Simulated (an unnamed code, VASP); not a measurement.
# RbCrCl3: VASP beside the unnamed code

Wanted: the spread between two codes on one cell, functional and k mesh. The cell is generated by rule, not measured, and may not be a known phase. The cell is taken from a series of runs on this material, whose earlier steps may have relaxed, scaled, displaced or heated it; both programs get it as it stands.

Main program and level: unnamed code; plane waves, with VASP 6.6.1 beside it; LDA.

The structure was built from a prototype and need not be the compound's stable phase.

### 1. Starting point

Symmetry: Pm-3m, No. 221, cubic system. Conventional cell: a = 5.168 Å, b = 5.168 Å, c = 5.168 Å, α = 90.00°, β = 90.00°, γ = 90.00°. Rb has 12 Cl at 3.65 Å nearest. Nearest to Cr lie 6 Cl at 2.58 Å. Cl has 2 Cr at 2.58 Å and 4 Rb at 3.65 Å nearest. Farther neighbours and most contacts between anions are not listed.

Coordinates:

```cif
data_structure
_symmetry_space_group_name_H-M 'P 1'
_symmetry_Int_Tables_number 1
_cell_length_a 5.1678
_cell_length_b 5.1678
_cell_length_c 5.1678
_cell_angle_alpha 90.000
_cell_angle_beta 90.000
_cell_angle_gamma 90.000
_cell_volume 138.01
loop_
_atom_site_label
_atom_site_type_symbol
_atom_site_fract_x
_atom_site_fract_y
_atom_site_fract_z
_atom_site_occupancy
Rb1 Rb 0.00000 0.00000 0.00000 1
Cr2 Cr 0.50000 0.50000 0.50000 1
Cl3 Cl 0.50000 0.50000 0.00000 1
Cl4 Cl 0.50000 0.00000 0.50000 1
Cl5 Cl 0.00000 0.50000 0.50000 1
```

### 2. VASP: relaxation of cell and atoms, LDA

The relaxed volume is the usual yardstick between codes: in a stiff, nearly cubic crystal its relative difference is about their pressure difference at one cell divided by the bulk modulus.

Lines of VASP's logs that name or quote its potential files are left out.

Contents of INCAR:

```
SYSTEM = RbCrCl3
PREC     = Accurate       ! precision mode
ENCUT    = 600            ! plane-wave cutoff, eV
EDIFF    = 1E-7           ! SCF threshold, eV
ISMEAR   = -1             ! smearing method
SIGMA    = 0.02           ! smearing width, eV
LREAL    = .FALSE.        ! projectors in reciprocal space
LASPH    = .TRUE.         ! aspherical terms in the spheres
NELM     = 100            ! most SCF steps
ALGO     = Normal         ! electronic algorithm
ISIF     = 3              ! what is computed and relaxed
LWAVE    = .FALSE.        ! write WAVECAR
LCHARG   = .FALSE.        ! write CHGCAR
GGA      = CA             ! functional
IBRION   = 2              ! ionic algorithm
NSW      = 100            ! ionic steps
EDIFFG   = -0.01          ! ionic threshold
```

Contents of POSCAR:

```
RbCrCl3
1.0
    5.1678000000      0.0000000000      0.0000000000
    0.0000000000      5.1678000000      0.0000000000
    0.0000000000      0.0000000000      5.1678000000
Rb Cr Cl
1 1 3
Direct
    0.0000000000      0.0000000000      0.0000000000
    0.5000000000      0.5000000000      0.5000000000
    0.5000000000      0.5000000000      0.0000000000
    0.5000000000      0.0000000000      0.5000000000
    0.0000000000      0.5000000000      0.5000000000
```

Contents of KPOINTS:

```
Automatic mesh
0
G
  4 4 4
  0 0 0
```

PAW data sets: Rb_sv, Cr_pv and Cl (LDA family, release 64).

On the command line:

```sh
> mpirun -np 1 vasp_std > vasp.out
```

Numbers of over 12 decimals in the logs are rounded to 6 here.

Log:

```text
[banner, memory and clock lines left out]
POSCAR found type information on POSCAR RbCrCl
 POSCAR found :  3 types and       5 ions
 LDA part: xc-table for (Slater(with rela. corr.)+CA(PZ))
 , standard interpolation
 POSCAR, INCAR and KPOINTS ok, starting setup
 FFT: planning ... GRIDC
 FFT: planning ... GRID_SOFT
 FFT: planning ... GRID
 WAVECAR not read
 entering main loop
N       E                     dE             d eps       ncg     rms          rms(c)
DAV:   1     0.388723917318E+03    0.38872E+03   -0.22179E+04   524   0.172E+03
DAV:   2     0.861576562916E+01   -0.38011E+03   -0.37596E+03   674   0.363E+02
DAV:   3    -0.232553293477E+02   -0.31871E+02   -0.31752E+02   536   0.108E+02
DAV:   4    -0.242435571886E+02   -0.98823E+00   -0.98502E+00   774   0.187E+01
DAV:   5    -0.242673273371E+02   -0.23770E-01   -0.21368E-01   704   0.236E+00    0.947E+00
DAV:   6    -0.230228083587E+02    0.12445E+01   -0.24778E+01   605   0.291E+01    0.813E+00
DAV:   7    -0.223529074392E+02    0.66990E+00   -0.56488E+00   595   0.208E+01    0.314E+00
DAV:   8    -0.223075419110E+02    0.45366E-01   -0.27456E-01   526   0.297E+00    0.114E+00
DAV:   9    -0.223041079462E+02    0.34340E-02   -0.36236E-02   672   0.895E-01    0.387E-01
DAV:  10    -0.223015672453E+02    0.25407E-02   -0.61665E-03   581   0.609E-01    0.344E-01
DAV:  11    -0.223013133841E+02    0.25386E-03   -0.29827E-03   592   0.303E-01    0.132E-01
DAV:  12    -0.223011608514E+02    0.15253E-03   -0.49269E-04   579   0.181E-01    0.116E-01
DAV:  13    -0.223011386832E+02    0.22168E-04   -0.12381E-04   608   0.503E-02    0.230E-02
DAV:  14    -0.223011303357E+02    0.83475E-05   -0.49265E-05   643   0.480E-02    0.120E-02
DAV:  15    -0.223011298728E+02    0.46293E-06   -0.27738E-06   645   0.964E-03    0.142E-03
DAV:  16    -0.223011297647E+02    0.10801E-06   -0.27953E-07   405   0.289E-03    0.225E-03
DAV:  17    -0.223011297471E+02    0.17649E-07   -0.44977E-08   273   0.140E-03
   1 F= -.22301130E+02 E0= -.22289511E+02  d E =-.223011E+02
[...]
2 F= -.23631140E+02 E0= -.23624271E+02  d E =-.133001E+01
[...]
3 F= -.23740274E+02 E0= -.23733316E+02  d E =-.143914E+01
       N       E                     dE             d eps       ncg     rms          rms(c)
DAV:   1    -0.237624155763E+02   -0.22142E-01   -0.46692E-01   518   0.597E+00    0.101E+00
DAV:   2    -0.237464288657E+02    0.15987E-01   -0.12924E-01   524   0.309E+00    0.412E-01
DAV:   3    -0.237419512444E+02    0.44776E-02   -0.21804E-02   563   0.137E+00    0.215E-01
DAV:   4    -0.237411857082E+02    0.76554E-03   -0.41135E-03   605   0.406E-01    0.124E-01
DAV:   5    -0.237411326209E+02    0.53087E-04   -0.19334E-04   677   0.104E-01    0.582E-02
DAV:   6    -0.237411184922E+02    0.14129E-04   -0.51712E-05   749   0.452E-02    0.124E-02
DAV:   7    -0.237411180904E+02    0.40177E-06   -0.65560E-06   597   0.139E-02    0.573E-03
DAV:   8    -0.237411181002E+02   -0.97789E-08   -0.10258E-06   542   0.593E-03    0.158E-03
DAV:   9    -0.237411180995E+02    0.70258E-09   -0.25390E-08   274   0.107E-03
   4 F= -.23741118E+02 E0= -.23734167E+02  d E =-.143999E+01
[... lines that VASP prints between these steps are left out, but for these:]
 ZBRENT: extrapolating
 reached required accuracy - stopping structural energy minimisation
```

Parts of OUTCAR (step 2):

```text
 ion  position               nearest neighbor table
   1  0.000  0.000  0.000-   3 3.65   4 3.65   5 3.65   4 3.65   5 3.65   3 3.65   5 3.65   5 3.65
                             3 3.65   4 3.65   4 3.65   3 3.65   2 4.48   2 4.48   2 4.48   2 4.48
   2  0.500  0.500  0.500-   3 2.58   4 2.58   5 2.58   3 2.58   4 2.58   5 2.58   1 4.48   1 4.48
                             1 4.48   1 4.48   1 4.48   1 4.48   1 4.48   1 4.48
   3  0.500  0.500  0.000-   2 2.58   2 2.58   1 3.65   1 3.65   1 3.65   1 3.65
   4  0.500  0.000  0.500-   2 2.58   2 2.58   1 3.65   1 3.65   1 3.65   1 3.65
   5  0.000  0.500  0.500-   2 2.58   2 2.58   1 3.65   1 3.65   1 3.65   1 3.65

----------------------------------------------------------------------------------------

  volume of cell :     138.0121

  direct lattice vectors                    reciprocal lattice vectors
     5.167800000  0.000000000  0.000000000     0.193505941  0.000000000  0.000000000
     0.000000000  5.167800000  0.000000000     0.000000000  0.193505941  0.000000000
     0.000000000  0.000000000  5.167800000     0.000000000  0.000000000  0.193505941

 Following reciprocal coordinates:
            Coordinates               Weight
  0.000000  0.000000  0.000000      1.000000
  0.250000  0.000000  0.000000      6.000000
  0.500000  0.000000  0.000000      3.000000
  0.250000  0.250000  0.000000     12.000000
  0.500000  0.250000  0.000000     12.000000
  0.500000  0.500000  0.000000      3.000000
  0.250000  0.250000  0.250000      8.000000
  0.500000  0.250000  0.250000     12.000000
  0.500000  0.500000  0.250000      6.000000
  0.500000  0.500000  0.500000      1.000000
   k-points           NKPTS =     10   k-points in BZ     NKDIM =     10   number of bands    NBANDS=     25
[...]
23       4.7224      2.00000
     24       5.4144      0.00000
     25       8.8534      0.00000

 k-point     3 :       0.5000    0.0000    0.0000
  band No.  band energies     occupation
      1     -37.9708      2.00000
      2     -37.9686      2.00000
      3     -37.9686      2.00000
      4     -21.8502      2.00000
      5     -12.1922      2.00000
      6     -11.5158      2.00000
      7     -11.2328      2.00000
      8      -6.1129      2.00000
      9      -6.1129      2.00000
     10      -5.9806      2.00000
     11      -1.7406      2.00000
     12      -1.2322      2.00000
     13      -1.2322      2.00000
     14      -0.1709      2.00000
     15       0.1350      2.00000
     16       0.1350      2.00000
     17       0.4330      2.00000
     18       1.1831      2.00000
     19       1.1831      2.00000
     20       3.8734      2.00000
     21       4.7292      2.00000
     22       5.0200      0.39744
     23       5.0200      0.39732
     24       5.7937      0.00000
     25       9.9775      0.00000

 k-point     4 :       0.2500    0.2500    0.0000
  band No.  band energies     occupation
      1     -37.9697      2.00000
      2     -37.9697      2.00000
      3     -37.9686      2.00000
      4     -21.8507      2.00000
      5     -12.2066      2.00000
      6     -11.4062      2.00000
      7     -11.3026      2.00000
      8      -6.1475      2.00000
      9      -6.1163      2.00000
     10      -6.0554      2.00000
     11      -1.9831      2.00000
     12      -1.1948      2.00000
     13      -1.1009      2.00000
     14      -0.5132      2.00000
     15       0.2902      2.00000
     16       0.5271      2.00000
     17       0.8352      2.00000
     18       0.8764      2.00000
     19       1.3365      2.00000
     20       4.4541      2.00000
     21       4.5108      2.00000
     22       4.7128      2.00000
     23       5.0114      0.55114
     24       6.1318      0.00000
     25       9.4298      0.00000

 k-point     5 :       0.5000    0.2500    0.0000
  band No.  band energies     occupation
      1     -37.9708      2.00000
      2     -37.9697      2.00000
      3     -37.9685      2.00000
      4     -21.8464      2.00000
      5     -12.0171      2.00000
      6     -11.5311      2.00000
      7     -11.3196      2.00000
      8      -6.1240      2.00000
      9      -6.0831      2.00000
     10      -6.0598      2.00000
     11      -2.1808      2.00000
     12      -1.1237      2.00000
     13      -1.0356      2.00000
     14      -1.0324      2.00000
     15      -0.0014      2.00000
     16       0.3529      2.00000
     17       0.5759      2.00000
     18       0.7421      2.00000
     19       1.4226      2.00000
     20       4.4929      2.00000
     21       5.0181      0.42784
     22       5.0534      0.08932
     23       5.1025      0.00797
     24       6.7296      0.00000
     25      10.6844      0.00000

------------------------ aborting loop because EDIFF is reached ----------------------------------------

  FORCE on cell =-STRESS in cart. coord.  units (eV):
  Direction    XX          YY          ZZ          XY          YZ          ZX
  --------------------------------------------------------------------------------------
  augment    39.15058    39.15058    39.15058    -0.00000    -0.00000    -0.00000
  -------------------------------------------------------------------------------------
  Total        0.0343658      0.0343658      0.0343658      0.0000000      0.0000000     -0.0000000
  in kB        0.5465467      0.5465467      0.5465467      0.0000000      0.0000000     -0.0000000
  external PRESSURE =       0.5465467 kB  Pullay stress =       0.0000000 kB

 VOLUME and BASIS-vectors are now :
 -----------------------------------------------------------------------------
  energy-cutoff  :      600.00
  volume of cell :      100.74
      direct lattice vectors                 reciprocal lattice vectors
     4.653039537  0.000000000  0.000000000     0.214913282  0.000000000  0.000000000
    -0.000000000  4.653039537  0.000000000    -0.000000000  0.214913282 -0.000000000
    -0.000000000  0.000000000  4.653039537     0.000000000 -0.000000000  0.214913282

 POSITION                                       TOTAL-FORCE (eV/Angst)
 -----------------------------------------------------------------------------------
      0.00000      0.00000      0.00000        -0.000000      0.000000      0.000000
      2.32652      2.32652      2.32652         0.000000      0.000000      0.000000
      2.32652      2.32652      0.00000        -0.000000      0.000000      0.000000
      2.32652      0.00000      2.32652        -0.000000      0.000000      0.000000
     -0.00000      2.32652      2.32652         0.000000      0.000000      0.000000
 -----------------------------------------------------------------------------------
    total drift:                                0.000000     -0.000000     -0.000000

  FREE ENERGIE OF THE ION-ELECTRON SYSTEM (eV)
  ---------------------------------------------------
  free  energy   TOTEN  =       -23.7411180995 eV

  energy  without entropy=      -23.7272164938  energy(sigma->0) =      -23.73416730

 reached required accuracy - stopping structural energy minimisation

[... 5 further parts left out ...]
```

CONTCAR:

```
RbCrCl3
   1.00000000000000
     4.6530395365073138    0.0000000000000000    0.0000000000000000
    -0.0000000000000000    4.6530395365073138    0.0000000000000000
    -0.0000000000000000    0.0000000000000000    4.6530395365073138
  Rb              Cr              Cl
     1     1     3
Direct
     0.0000000000000000    0.0000000000000000    0.0000000000000000
     0.5000000000000000    0.5000000000000000    0.5000000000000000
     0.5000000000000000    0.5000000000000000    0.0000000000000000
     0.5000000000000000    0.0000000000000000    0.5000000000000000
     0.0000000000000000    0.5000000000000000    0.5000000000000000
```

This run has no spin polarisation, so a moment on Cr, if there is one, isn't seen. Oxides and halides of Cr are often magnetic insulators, and a metal at this level, without U or exact exchange, may be an artefact.

[end of part 1 of 2]

[Lines on the potential files, build, host, timing and source positions are cut from VASP's logs without a mark.]

[Logs are printed without paths, hosts, clocks, repeated set-up lines and the standing remarks that a program may print on its own settings, such as how far it seeks lower states.]

[Hosts, paths, dates, database ids (printed as entryN), source tags and the programs' standing remarks are cut or masked in the printed files.]

[VASP runs that did not converge can be left out without a line of their own.]
